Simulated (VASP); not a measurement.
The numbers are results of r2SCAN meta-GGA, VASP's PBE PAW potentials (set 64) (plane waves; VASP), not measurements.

VASP ran on this input.

KPOINTS:
```
Regular mesh
0
Gamma
 18 18 18
0 0 0
```

### INCAR
```
! general
SYSTEM  = Ru
PREC    = Accurate
ENCUT   = 400   ! plane-wave cut-off (eV)
LREAL   = .False.
LASPH   = .True.   ! aspherical one-centre terms

! electronic loop
EDIFF   = 1E-7   ! SCF stop (eV)
NELM    = 100   ! most electronic steps
ALGO    = Normal
LMAXMIX = 4   ! l cut-off of mixed one-centre charges
LMIXTAU = .True.

! smearing
ISMEAR  = -5   ! tetrahedra, Bloechl

! functional
METAGGA = R2SCAN

! ions
ISIF    = 2   ! forces and stress, cell fixed

! output
LWAVE   = .False.
LCHARG  = .False.
LORBIT  = 11   ! lm-projected
NEDOS   = 601   ! DOS grid
```

**KPOINTS_OPT**
```
k-points along high-symmetry lines
10
Line-mode
Reciprocal
  0.000000   0.000000   0.000000 ! GAMMA
  0.500000   0.000000   0.500000 ! X

  0.500000   0.000000   0.500000 ! X
  0.625000   0.250000   0.625000 ! U

  0.375000   0.375000   0.750000 ! K
  0.000000   0.000000   0.000000 ! GAMMA

  0.000000   0.000000   0.000000 ! GAMMA
  0.500000   0.500000   0.500000 ! L

  0.500000   0.500000   0.500000 ! L
  0.500000   0.250000   0.750000 ! W

  0.500000   0.250000   0.750000 ! W
  0.500000   0.000000   0.500000 ! X
```

**POSCAR**
```
Ru
1
   -0.0000000000     1.8935558274     1.8935558274
    1.8935558274     0.0000000000     1.8935558274
    1.8935558274     1.8935558274    -0.0000000000
Ru
1
Direct
  0.0000000000   0.0000000000   0.0000000000
```

POTCAR, in this order: Ru_pv (PBE.64 set). Program: vasp_std.

For a metal the tetrahedron method with Blöchl corrections gives inexact stress and forces.

Question: Predict the energy per atom (σ→0), band gap (over mesh and band path).

Answer: 
```
Quantity                                                              Result
----------------------------------  ----------------------------------------
energy per atom (σ→0)                                        -25306 meV/atom
band gap (over mesh and band path)  none (metal, semimetal or under 0.01 eV)
```

File OSZICAR:
```
...
DAV:  16    -0.253062527008E+02   -0.28202E-05   -0.29994E-07  4635   0.460E-03    0.606E-04
DAV:  17    -0.253062498119E+02    0.28889E-05   -0.20559E-07  4654   0.367E-03    0.155E-04
DAV:  18    -0.253062510146E+02   -0.12027E-05   -0.44616E-09  2232   0.764E-04    0.880E-05
DAV:  19    -0.253062505376E+02    0.47696E-06    0.19273E-10  2208   0.278E-04    0.430E-05
DAV:  20    -0.253062508010E+02   -0.26336E-06   -0.15767E-10  2202   0.137E-04    0.139E-05
DAV:  21    -0.253062507928E+02    0.82430E-08   -0.49416E-12  2199   0.287E-05
   1 F= -.25306251E+02 E0= -.25306251E+02  d E =0.000000E+00
       N       E                     dE             ncg
```

The structure comes from a computed database's Ru entry (Fm-3m); how it stands against other phases isn't given here. It was relaxed first.
